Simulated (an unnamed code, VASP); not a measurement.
## Cross-check of ZrO2 (zirconia glass) between VASP and the unnamed code

Wanted: the spread between two codes on one cell, functional and k mesh. Of the first pair: The structure shown is the start of the unnamed-code relaxation below; VASP solves that cell, so the two are compared at the walk's first step.

Calculated with the unnamed code; plane waves, with VASP 6.6.1 beside it; PBE.

## Step 1: Starting point

The cell holds 36 atoms: 12 Zr and 24 O. Cell: a = 7.639 Å, b = 7.639 Å, c = 7.639 Å, α = 90.0°, β = 90.0°, γ = 90.0°. As first built, before any earlier steps moved the atoms or strained the cell (in the runner's words): kind zirconia glass; units_of_the_quenched_model {'ZrO2': 12}; melt_K 4000; rate_K_ps 20; atoms 36.

## Step 2: unnamed code: relaxation, PBE

The unnamed code runs on its PAW soft_1 files.

The two programs are compared at the cell with which this relaxation starts, whose forces are those of its first step.

Contents of input.yaml:

```yaml
crystal:
  lattice:
    - [7.6389787103, 0.0, 0.0]
    - [0.0, 7.6389787103, 0.0]
    - [0.0, 0.0, 7.6389787103]
  atoms:
    - { symbol: Zr, position: [0.085004, 0.116486, 0.902622] }
    - { symbol: Zr, position: [0.199619, 0.70661, 0.178285] }
    - { symbol: Zr, position: [0.557843, 0.663233, 0.422507] }
    - { symbol: Zr, position: [0.484471, 0.863964, 0.811857] }
    - { symbol: Zr, position: [0.417896, 0.317357, 0.063692] }
    - { symbol: Zr, position: [0.353132, 0.114555, 0.435089] }
    - { symbol: Zr, position: [0.194752, 0.531478, 0.686347] }
    - { symbol: Zr, position: [0.778692, 0.008435, 0.17764] }
    - { symbol: Zr, position: [0.958215, 0.375252, 0.303579] }
    - { symbol: Zr, position: [0.816474, 0.601341, 0.892831] }
    - { symbol: Zr, position: [0.909431, 0.904088, 0.581744] }
    - { symbol: Zr, position: [0.694467, 0.277618, 0.649078] }
    - { symbol: O, position: [0.677746, 0.821899, 0.004697] }
    - { symbol: O, position: [0.546752, 0.048487, 0.614551] }
    - { symbol: O, position: [0.894803, 0.230719, 0.080936] }
    - { symbol: O, position: [0.21336, 0.356297, 0.892065] }
    - { symbol: O, position: [0.376444, 0.714212, 0.611853] }
    - { symbol: O, position: [0.87309, 0.135924, 0.425122] }
    - { symbol: O, position: [0.968748, 0.570357, 0.110862] }
    - { symbol: O, position: [0.371193, 0.868804, 0.313753] }
    - { symbol: O, position: [0.616684, 0.404404, 0.888703] }
    - { symbol: O, position: [0.15429, 0.044204, 0.621643] }
    - { symbol: O, position: [0.929497, 0.412425, 0.714891] }
    - { symbol: O, position: [0.205994, 0.25326, 0.252332] }
    - { symbol: O, position: [0.774466, 0.815988, 0.363465] }
    - { symbol: O, position: [0.726784, 0.449061, 0.433444] }
    - { symbol: O, position: [0.427406, 0.53764, 0.221629] }
    - { symbol: O, position: [0.318859, 0.689486, 0.936556] }
    - { symbol: O, position: [0.360063, 0.066751, 0.94236] }
    - { symbol: O, position: [0.399773, 0.354981, 0.573461] }
    - { symbol: O, position: [0.840703, 0.072992, 0.781812] }
    - { symbol: O, position: [0.039562, 0.924287, 0.104306] }
    - { symbol: O, position: [0.695451, 0.728174, 0.678495] }
    - { symbol: O, position: [0.10721, 0.576265, 0.419972] }
    - { symbol: O, position: [0.019712, 0.7351, 0.759614] }
    - { symbol: O, position: [0.557373, 0.161102, 0.238318] }
  symmetry: { detect: false }
kpoints:
  mp_grid: { grid: [2, 2, 2] }
scf:
  occupations: { method: fermi_dirac, width: 0.05 }
hamiltonian:
  xc: pbe
  pseudopotentials: { kind: paw, paw: { folder: soft_1 } }
output:
  forces: true
  stress: true
relax:
  f_tol: 0.04
  max_steps: 100
  escape_saddle: false
  cell: { stress_tol: 0.4, fix: [] }
```

Started as:

```sh
$ dft run input.yaml --threads 4 --pin off --max-ram 16384MiB --backend cpu --events-out ev --progress --plain --runs-dir out
```

Numbers of over 12 decimals in the logs are rounded to 6 here.

Output:

```text
Engine: dft, aarch64-unknown-linux-gnu
Pseudopotentials: kind: paw
Pseudopotential: Zr, paw, valence charge 12, recommended cutoff 420 eV (normal), soft_1/Zr.paw
Pseudopotential: O, paw, valence charge 6, recommended cutoff 420 eV (normal), soft_1/O.paw
Functional definition: PBE
  parameter kappa = 0.804
  parameter beta = 0.066725
  exchange = pbe_x(kappa = kappa, mu = beta*pi^2/3)
  correlation = pbe_c(beta = beta)
Crystal: 36 atoms, lattice volume = 445.765 Å³
Basis set: ecut = 420 eV, 8709 PW (Γ), exchange–correlation on 108×108×108 points (8 copies of the dense FFT grid, shifted against one another)
Bands: 180, of which v1, the nominal top of the filled ones, is band 144 counted from 1 (143 counted from 0)
Symmetry: 1 space group operations
k-points: 8
Non-local potential: Zr, projectors of the file, l = 0: 3, l = 1: 2, l = 2: 2, l = 3: 1
Non-local potential: O, projectors of the file, l = 0: 2, l = 1: 2, l = 2: 1
PAW form: soft (Blöchl's): semilocal exchange-correlation on the pseudo side does not see the compensation charge
PAW one-centre angular grid: Zr, 590 points (default); XC on 64 Gauss nodes
PAW one-centre angular grid: O, 110 points (default); XC on 64 Gauss nodes
Initial density: superposition of atomic densities (chi_scale 0.1, normalization cell, long waves kept (reshape's long-wave potential 0.05 eV rms))
Initial wavefunctions: pseudopotential atomic-orbital guess
Functional: x = pbe(κ = 0.804, μ = 0.219515), c = pbe(β = 0.066725)
SCF iter   1: F=—  HF=-63884.367826 eV  |F-HF|=—  |Δ(HF+E_count)|=         —  Δρ=5.56e-2  dr2=1.42e1  ethr=3.10e-3  ⟨swp⟩=4.9  Hψ=5381  notcnv=0  defer=40
preconditioner: auto → Resta (q_TF=auto, 2.537 Å⁻¹)  ε∞=4.0  [insulator: Δε(μ)=3.205 eV  Ē_g=16.400 eV  σ=0.050 eV  W_gap=1.00  n_scr=122 (ndim 8)  ℏωp=28.6 eV  f_vac=0.000  D(μ)=0.00/eV (n_scr^D=0)  ε∞_Penn≈4.0]
SCF iter   2: F=—  HF=-63882.847138 eV  |F-HF|=—  |Δ(HF+E_count)|=    1.52e0  Δρ=3.24e-2  dr2=3.93e0  ethr=3.10e-3  ⟨swp⟩=2.0  Hψ=2276  notcnv=0  defer=244
SCF iter   3: F=—  HF=-63882.771489 eV  |F-HF|=—  |Δ(HF+E_count)|=   7.56e-2  Δρ=1.63e-2  dr2=1.41e0  ethr=1.36e-3  ⟨swp⟩=2.1  Hψ=1817  notcnv=0  defer=244
SCF iter   4: F=—  HF=-63882.603155 eV  |F-HF|=—  |Δ(HF+E_count)|=   1.68e-1  Δρ=3.55e-3  dr2=4.35e-2  ethr=4.88e-4  ⟨swp⟩=2.0  Hψ=2008  notcnv=0  defer=244
SCF iter   5: F=—  HF=-63882.642189 eV  |F-HF|=—  |Δ(HF+E_count)|=   3.90e-2  Δρ=2.05e-3  dr2=1.63e-2  ethr=1.51e-5  ⟨swp⟩=2.1  Hψ=2190  notcnv=0  defer=243
SCF iter   6: F=—  HF=-63882.641240 eV  |F-HF|=—  |Δ(HF+E_count)|=   9.49e-4  Δρ=5.95e-4  dr2=1.38e-3  ethr=5.66e-6  ⟨swp⟩=2.0  Hψ=2073  notcnv=0  defer=243
SCF iter   7: F=—  HF=-63882.642471 eV  |F-HF|=—  |Δ(HF+E_count)|=   1.23e-3  Δρ=2.09e-4  dr2=2.00e-4  ethr=4.81e-7  ⟨swp⟩=2.0  Hψ=1843  notcnv=0  defer=243
SCF iter   8: F=—  HF=-63882.642637 eV  |F-HF|=—  |Δ(HF+E_count)|=   1.67e-4  Δρ=1.61e-4  dr2=1.02e-4  ethr=6.93e-8  ⟨swp⟩=2.0  Hψ=1965  notcnv=0  defer=243
SCF iter   9: F=—  HF=-63882.642634 eV  |F-HF|=—  |Δ(HF+E_count)|=   3.64e-6  Δρ=2.73e-5  dr2=3.63e-6  ethr=3.54e-8  ⟨swp⟩=2.0  Hψ=1792  notcnv=0  defer=243
SCF iter  10: F=—  HF=-63882.643590 eV  |F-HF|=—  |Δ(HF+E_count)|=   9.56e-4  Δρ=1.44e-5  dr2=9.74e-7  ethr=1.26e-9  ⟨swp⟩=2.0  Hψ=1994  notcnv=0  defer=243
SCF iter  11: F=—  HF=-63882.643591 eV  |F-HF|=—  |Δ(HF+E_count)|=   5.34e-7  Δρ=1.11e-5  dr2=4.83e-7  ethr=3.38e-10  ⟨swp⟩=2.0  Hψ=1960  notcnv=0  defer=243
SCF iter  12: F=-63882.643591 eV  HF=-63882.643591 eV  |F-HF|=1.68e-8  |Δ(HF+E_count)|=   4.38e-8  Δρ=1.94e-6  dr2=1.44e-8  ethr=3.47e-11  ⟨swp⟩=2.6  Hψ=4560  notcnv=0
SCF 1 converged in 12 iterations: F = -63882.643591 eV  dr2 = 1.44e-8
  greatest PAW one-centre occupation: 0.997 electrons in one spin orbital (limit 2), on the Zr atom at site 3 (counted from 0), in its partial waves of l = 0
relax step   1: F+E_penalty+E_count = -63882.64359060 eV  Δ(F+E_penalty+E_count) = +0.000e0 eV  max|allowed force component| = 1.059e0 eV/Å  Δτ_max = 0.0000 Å  P = +0.208 GPa  Ω = 445.765 Å³  (12 SCF iters, dr2 threshold 1.00e-7 eV, accepted)
[...]
relax step  36: F+E_penalty+E_count = -63885.75028616 eV  Δ(F+E_penalty+E_count) = -2.588e-3 eV  max|allowed force component| = 1.109e-2 eV/Å  Δτ_max = 0.0140 Å  P = +0.057 GPa  Ω = 453.183 Å³  energy of the carried Pulay correction = -3.572e-3 eV  (6 SCF iters, dr2 threshold 1.09e-6 eV, accepted)
[...]
relax step  37: F+E_penalty+E_count = -63885.75432328 eV  Δ(F+E_penalty+E_count) = -4.037e-3 eV  max|allowed force component| = 1.095e-2 eV/Å  Δτ_max = 0.0000 Å  P = +0.074 GPa  Ω = 453.183 Å³  stress off target by 1.56e-1 GPa  SCF on the basis re-selected at this cell (its energy is not comparable with the rows above)  (4 SCF iters)
basis re-selected at this cell: Δ(F+E_penalty+E_count) = -4.037e-3 eV, ΔP = +0.017 GPa vs the last step (what re-selecting the basis moved, of the pressure what is left beyond the Pulay correction that the steps carried, after the strain that the cell walked since its last selection, with what the two solves' SCF thresholds leave and, on support functions, any second-order correction that the steps lacked; it is no m [...]
SCF converged after 4 iterations
Free energy (F): -63885.754323 eV
Harris-Foulkes:  -63885.754323 eV  (|F-HF|=3.17e-8)
Internal energy: -63885.754323 eV  (E = F + TS)
E sigma→0 (E₀):  -63885.754323 eV
Fermi energy:    11.211743 eV
--- Per-component energies (eV) ---
  E_band       = -1412.170736
  E_kinetic    = 7846.684990
  E_local      = -16363.413611  (includes V_loc(G=0)·N_el)
  E_nonlocal   = 2117.108060
  E_hartree    = 5777.855973
  E_xc         = -3592.617415
  E_vxc        = -4408.615668  (∫ρ·V_xc dr)
  E_paw        = -39461.781039  (= ΣΔE_a)
  E_vpaw       = -2159.668681  (= ΣTr[D̂ρ^β])
  E_aug_tail   = 0.018300  (compensation charges beyond the density's cutoff)
  E_ewald      = -20209.609581
  E_smearing   = -0.000000  (= −TS)
  E_closure    = 0.000000  (closes the sum)
  Σ components = -63885.754323   (vs F -63885.754323, Δ=0.00e0)
--- Forces (eV/Å), atoms counted from 1 ---
  atom   1  Zr    -0.00355546    -0.00700476     0.00086929
  atom   2  Zr     0.00958547    -0.00013432    -0.01079930
  atom   3  Zr    -0.00957531     0.00051152     0.01095100
  atom   4  Zr     0.00627958    -0.00699795     0.00382486
  atom   5  Zr     0.00774314    -0.00104715     0.00226386
  atom   6  Zr    -0.00730414     0.00110808    -0.00213217
  atom   7  Zr    -0.00589444     0.00719645    -0.00382272
  atom   8  Zr     0.00990877    -0.00082209     0.00372402
  atom   9  Zr    -0.01009571     0.00080604    -0.00375399
  atom  10  Zr     0.00952836     0.00129114     0.00873551
  atom  11  Zr    -0.00964772    -0.00118683    -0.00884333
  atom  12  Zr     0.00375897     0.00693005    -0.00097624
  atom  13  O     -0.00767776    -0.00750370     0.00181896
  atom  14  O     -0.00014124    -0.00192779    -0.00119712
  atom  15  O     -0.00075685     0.00002634    -0.00270939
  atom  16  O      0.00016887     0.00202758     0.00094714
  atom  17  O      0.00280671    -0.00700771    -0.00919826
  atom  18  O      0.00070458    -0.00016237     0.00273013
  atom  19  O      0.00197480    -0.00874367     0.00692700
  atom  20  O      0.00044205    -0.00204076    -0.00220789
  atom  21  O      0.00203469    -0.00544289     0.00946340
  atom  22  O     -0.00211201     0.00550411    -0.00927202
  atom  23  O     -0.00014211    -0.00469426     0.00717121
  atom  24  O     -0.00278332    -0.00413358     0.00585530
[...]
atom  29  O     -0.00584388     0.00178097    -0.00129456
  atom  30  O      0.00564896    -0.00169192     0.00119784
  atom  31  O      0.00015447     0.00464586    -0.00729587
  atom  32  O     -0.00003328     0.00107029     0.00445880
  atom  33  O     -0.00761414     0.00827048    -0.00055455
  atom  34  O      0.00791745     0.00759929    -0.00147135
  atom  35  O      0.00785037    -0.00842885     0.00052625
  atom  36  O      0.00283520     0.00426351    -0.00585360
  max |Σ_I F_I| component: 2.14e-6 eV/Å
--- Stress (GPa, compression-positive) ---
        0.049864      -0.005874       0.097415
       -0.005873       0.116494       0.027300
        0.097415       0.027300       0.054451
  P = ⅓ Tr σ = 0.0736 GPa (0.736 kbar)
--- Relaxed structure (34 steps of the walk, 28 accepted, 3 SCFs on fresh bases) ---
  F+E_penalty+E_count = -63885.75432328 eV   max|allowed force component| = 1.095e-2 eV/Å   (the final SCF, on the basis selected at the relaxed cell)
  cell:  # Å, volume = 453.1828 Å³
    - [7.771651, 0.098258, 0.652743]
    - [0.098258, 8.232769, 0.483857]
    - [0.652743, 0.483857, 7.166322]
  atoms:
    - { symbol: Zr, position: [0.133762, 0.190829, 0.877276] }
    - { symbol: Zr, position: [0.102178, 0.762576, 0.181635] }
    - { symbol: Zr, position: [0.650378, 0.651490, 0.323369] }
    - { symbol: Zr, position: [0.520588, 0.886071, 0.883742] }
    - { symbol: Zr, position: [0.434635, 0.347316, 0.063691] }
    - { symbol: Zr, position: [0.317915, 0.066750, 0.441314] }
    - { symbol: Zr, position: [0.231964, 0.527999, 0.621263] }
    - { symbol: Zr, position: [0.775592, 0.045638, 0.195113] }
    - { symbol: Zr, position: [0.976962, 0.368429, 0.309892] }
    - { symbol: Zr, position: [0.834515, 0.516322, 0.882391] }
    - { symbol: Zr, position: [0.918037, 0.897748, 0.622617] }
    - { symbol: Zr, position: [0.618788, 0.223241, 0.627731] }
    - { symbol: O, position: [0.604126, 0.871670, 0.149336] }
    - { symbol: O, position: [0.510000, -0.00960176, 0.596902] }
    - { symbol: O, position: [0.903745, 0.282171, 0.071455] }
    - { symbol: O, position: [0.242548, 0.423671, 0.908110] }
    - { symbol: O, position: [0.446622, 0.654268, 0.521852] }
    - { symbol: O, position: [0.848807, 0.131898, 0.433551] }
    - { symbol: O, position: [0.916277, 0.591832, 0.129695] }
    - { symbol: O, position: [0.169844, 0.883715, 0.386765] }
    - { symbol: O, position: [0.633413, 0.368892, 0.833626] }
    - { symbol: O, position: [0.119139, 0.045179, 0.671377] }
    - { symbol: O, position: [1.001723, 0.367264, 0.703783] }
    - { symbol: O, position: [0.206380, 0.233142, 0.251988] }
    - { symbol: O, position: [0.836279, 0.822237, 0.375313] }
    - { symbol: O, position: [0.739455, 0.432588, 0.457912] }
    - { symbol: O, position: [0.582714, 0.530352, 0.118240] }
    - { symbol: O, position: [0.305937, 0.759800, 0.983155] }
    - { symbol: O, position: [0.396653, 0.124191, 0.921280] }
    - { symbol: O, position: [0.355901, 0.289880, 0.583728] }
    - { symbol: O, position: [0.750831, 0.046808, 0.801225] }
    - { symbol: O, position: [0.013101, 0.981480, 0.047093] }
    - { symbol: O, position: [0.715799, 0.731266, 0.774871] }
    - { symbol: O, position: [0.148430, 0.542396, 0.355666] }
    - { symbol: O, position: [0.036752, 0.682805, 0.730136] }
    - { symbol: O, position: [0.546171, 0.180922, 0.253018] }
```

Wall time 8 min (4 threads of Arm Neoverse V1, shared host); peak memory 1.9 GiB.

## Step 3: VASP: single point, PBE, start cell, pair 1

The same cell, functional, mesh and smearing now go to VASP, with its own data sets.

Lines of VASP's logs that name or quote its potential files are left out.

Contents of INCAR:

```
SYSTEM = ZrO2
PREC = Accurate
ENCUT = 520
EDIFF = 1E-06
NELM = 120
ISMEAR = -1
SIGMA = 0.05
LREAL = Auto
ALGO = Normal
GGA = PE
NBANDS = 172
LASPH = .TRUE.
LORBIT = 11
LWAVE = .FALSE.
LCHARG = .FALSE.
ISIF = 2
GGA_COMPAT = .FALSE.
EFERMI = MIDGAP
KPAR = 4
```

Contents of POSCAR:

```
ZrO2
1.0
    7.6389790000      0.0000000000      0.0000000000
    0.0000000000      7.6389790000      0.0000000000
    0.0000000000      0.0000000000      7.6389790000
Zr O
12 24
Direct
    0.0850040300      0.1164859859      0.9026219342
    0.1996189543      0.7066100064      0.1782849514
    0.5578430049      0.6632330054      0.4225069869
    0.4844710268      0.8639640193      0.8118569249
    0.4178960303      0.3173569400      0.0636920196
    0.3531320089      0.1145549687      0.4350890348
    0.1947519426      0.5314779632      0.6863469581
    0.7786920215      0.0084350278      0.1776399699
    0.9582149656      0.3752519807      0.3035790516
    0.8164740340      0.6013409645      0.8928309660
    0.9094309593      0.9040879678      0.5817439739
    0.6944670224      0.2776179906      0.6490779723
    0.6777459396      0.8218989737      0.0046969628
    0.5467519940      0.0484869771      0.6145509760
    0.8948029573      0.2307190529      0.0809359471
    0.2133599268      0.3562969606      0.8920650260
    0.3764440248      0.7142119385      0.6118529715
    0.8730899771      0.1359240548      0.4251219960
    0.9687479178      0.5703569810      0.1108619359
    0.3711929304      0.8688039331      0.3137529243
    0.6166839836      0.4044040440      0.8887029274
    0.1542899908      0.0442039440      0.6216430232
    0.9294969917      0.4124250112      0.7148909560
    0.2059940209      0.2532600234      0.2523320198
    0.7744659332      0.8159879743      0.3634649343
    0.7267840375      0.4490609282      0.4334439197
    0.4274059400      0.5376400433      0.2216289638
    0.3188589732      0.6894859902      0.9365559193
    0.3600630398      0.0667509362      0.9423599672
    0.3997729278      0.3549809471      0.5734609298
    0.8407029264      0.0729919535      0.7818119411
    0.0395619624      0.9242870022      0.1043059550
    0.6954509235      0.7281740138      0.6784949926
    0.1072100080      0.5762649694      0.4199719622
    0.0197120584      0.7350999394      0.7596139484
    0.5573729159      0.1611020269      0.2383179742
```

Contents of KPOINTS:

```
Automatic mesh
0
Gamma
2 2 2
0 0 0
```

PAW data sets: Zr_sv and O (PBE family, release 64).

Started as:

```sh
$ mpirun -np 4 vasp_std
```

Output:

```text
[banner, memory and clock lines left out]
running    4 mpi-ranks, on    1 nodes
[...]
LDA part: xc-table for (Slater+PW92), standard interpolation
 POSCAR, INCAR and KPOINTS ok, starting setup
[...]
entering main loop
       N       E                     dE             d eps       ncg     rms          rms(c)
DAV:   1     0.302055815865E+04    0.30206E+04   -0.16067E+05  2752   0.170E+03
DAV:   2    -0.107714622814E+03   -0.31283E+04   -0.30136E+04  3224   0.488E+02
DAV:   3    -0.390438626270E+03   -0.28272E+03   -0.28121E+03  3456   0.140E+02
DAV:   4    -0.411765550447E+03   -0.21327E+02   -0.21308E+02  4688   0.309E+01
[...]
DAV:  14    -0.339169147209E+03   -0.14750E-04   -0.11058E-04  3656   0.288E-02    0.153E-02
DAV:  15    -0.339169152973E+03   -0.57638E-05   -0.34089E-05  3648   0.158E-02    0.840E-03
DAV:  16    -0.339169153926E+03   -0.95262E-06   -0.67672E-06  2848   0.790E-03
   1 F= -.33916915E+03 E0= -.33916915E+03  d E =-.329408E-13
```

OUTCAR, selected parts (step 3):

```text
  Total       -0.7266884      4.1102742      1.1428382      2.4112241     -4.6804898     11.8447345
  in kB       -2.6118779     14.7732289      4.1076117      8.6664693    -16.8227091     42.5725794
  external PRESSURE =       5.4229876 kB  Pullay stress =       0.0000000 kB

 POSITION                                       TOTAL-FORCE (eV/Angst)
 -----------------------------------------------------------------------------------
      0.64934      0.88983      6.89511         0.525857      0.217295      0.035754
      1.52488      5.39778      1.36191         0.803629      1.059686     -0.418113
      4.26135      5.06642      3.22752        -0.681978     -0.419672      0.161632
      3.70086      6.59980      6.20176        -0.735553     -0.162893      0.911569
      3.19230      2.42428      0.48654         0.667726      0.255070      0.211797
      2.69757      0.87508      3.32364        -0.997933      0.214201      0.494422
      1.48771      4.05995      5.24299         0.737486      0.009704     -0.002904
      5.94841      0.06444      1.35699        -0.209117      0.036146     -0.183894
      7.31978      2.86654      2.31903         0.196623     -0.087246      0.287609
      6.23703      4.59363      6.82032         0.218613     -0.165511     -0.294324
      6.94712      6.90631      4.44393        -0.023628      0.372963      0.610742
      5.30502      2.12072      4.95829        -0.531182      0.567056     -0.333366
      5.17729      6.27847      0.03588        -0.122039     -0.217433      0.054713
      4.17663      0.37039      4.69454         0.492071     -0.063677     -0.284739
[...]
-----------------------------------------------------------------------------------
    total drift:                               -0.009825     -0.000166      0.020923

  FREE ENERGIE OF THE ION-ELECTRON SYSTEM (eV)
  ---------------------------------------------------
  free  energy   TOTEN  =      -339.1691539255 eV

  energy  without entropy=     -339.1691539255  energy(sigma->0) =     -339.16915393

[... 3 further parts left out ...]
[key lines of the parts left out:]
E-fermi :   7.1527
```

The run ends at a pressure of 0.54 GPa, with forces up to 1.4 eV/Å.

## Step 4: Side by side

Known differences besides the potentials themselves: the cutoff is 420 eV in the unnamed code and 520 eV in VASP (PREC = Accurate, projectors in real space). Total energies have different zeros and are not compared.

Forces on 10 of the 36 atoms, those with the largest forces and the largest differences (eV/Å; atoms numbered as in POSCAR):

```
atom         unnamed x, y, z            VASP x, y, z
 Zr2    0.820, 1.059, -0.430    0.804, 1.060, -0.418
 Zr3   -0.693, -0.421, 0.174   -0.682, -0.420, 0.162
 Zr4   -0.743, -0.181, 0.908   -0.736, -0.163, 0.912
 Zr5     0.652, 0.246, 0.218     0.668, 0.255, 0.212
 Zr6    -0.987, 0.222, 0.495    -0.998, 0.214, 0.494
 Zr7    0.742, 0.021, -0.001    0.737, 0.010, -0.003
Zr10   0.234, -0.160, -0.317   0.219, -0.166, -0.294
Zr12   -0.521, 0.567, -0.333   -0.531, 0.567, -0.333
 O15    0.111, 0.162, -0.068    0.119, 0.187, -0.092
 O31  -0.067, -0.521, -0.432  -0.092, -0.517, -0.414
```

The forces differ by 10 meV/Å r.m.s., which is 3.1 % of the r.m.s. force of 0.329 eV/Å (both taken over all components).

## Step 5: unnamed code: relaxation, PBE

This run makes the geometry at which the two programs are then compared. The cell compared in this pair holds 453.18 Å³, against 445.76 Å³ for the pair before.

The structure compared here is the end of the unnamed-code relaxation.

This is the run of step 2 again, met here at its other cell.

(Continued in part 2 of 2.)

[Lines on the potential files, build, host, timing and source positions are cut from VASP's logs without a mark.]

[Logs are printed without paths, hosts, clocks, repeated set-up lines and the standing remarks that a program may print on its own settings, such as how far it seeks lower states.]

[Hosts, paths, dates, database ids (printed as entryN), source tags and the programs' standing remarks are cut or masked in the printed files.]

[VASP runs that did not converge can be left out without a line of their own.]
